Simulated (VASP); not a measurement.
A convergence study with VASP on Tb (space group no. 194 when undisturbed): a few settings are varied, all else stays as given below, so the limit is that of these other settings. One atom is moved off its site, so that forces are finite.

```
Tb
1.0
    1.79460    -3.10834     0.00000
    1.79460     3.10834     0.00000
    0.00000     0.00000     5.67293
Tb
2
Direct
  0.33333   0.66667   0.25881
  0.66667   0.33333   0.75000
```
Starting moments (μB, in the order of the record's atoms Tb Tb): 6.0 6.0.

Level of theory: PBEsol GGA, VASP's PBE PAW potentials (set 64) (plane waves; VASP). The last row used: 300 eV cut-off, 18×18×10 Γ-centred mesh, first-order Methfessel-Paxton smearing of 0.010 eV, potentials Tb. The 4f electrons are in the valence, with no Hubbard U and no spin–orbit coupling; a plain GGA describes such localised shells poorly.

```tsv
setting	E (eV/atom)	pressure (GPa)	largest force (eV/Å)	moment (μB)	irreducible k-points
SIGMA = 1.0	-9.8284	-1.05	0.147	12.059	330
SIGMA = 0.5	…	…	…	…	330
SIGMA = 0.3	-9.7566	-2.11	0.147	11.975	330
SIGMA = 0.2	…	…	…	…	330
SIGMA = 0.05	-9.7589	-2.49	0.162	11.855	330
SIGMA = 0.02	-9.7587	-2.25	0.183	11.846	330
SIGMA = 0.01	-9.7588	-2.75	0.164	11.856	330
```

Question: What belongs in the gaps?

Answer: 
- SIGMA = 0.5, E (eV/atom): -9.7569
- SIGMA = 0.5, pressure (GPa): -1.47
- SIGMA = 0.5, largest force (eV/Å): 0.146
- SIGMA = 0.5, moment (μB): 12.116
- SIGMA = 0.2, E (eV/atom): -9.7570
- SIGMA = 0.2, pressure (GPa): -2.27
- SIGMA = 0.2, largest force (eV/Å): 0.152
- SIGMA = 0.2, moment (μB): 11.879

VASP warned of too few bands at SIGMA = 1.0, so that row is unreliable. From SIGMA = 0.05 down, pressure and force scatter instead of settling: so narrow a smearing needs a denser mesh than the one held fixed here, and the last row is no converged limit for them.

Left out are rungs that failed or repeat a setting and relaxations that didn't move; long series are thinned to 24 rows.

The structure is a typed Tb crystal (space group no. 194). The cell was not relaxed at this level, it is distorted from the ideal structure. The spin order is the one that the start imposed; others were not tried in this run. VASP warned that the highest band is occupied, so more bands are needed.
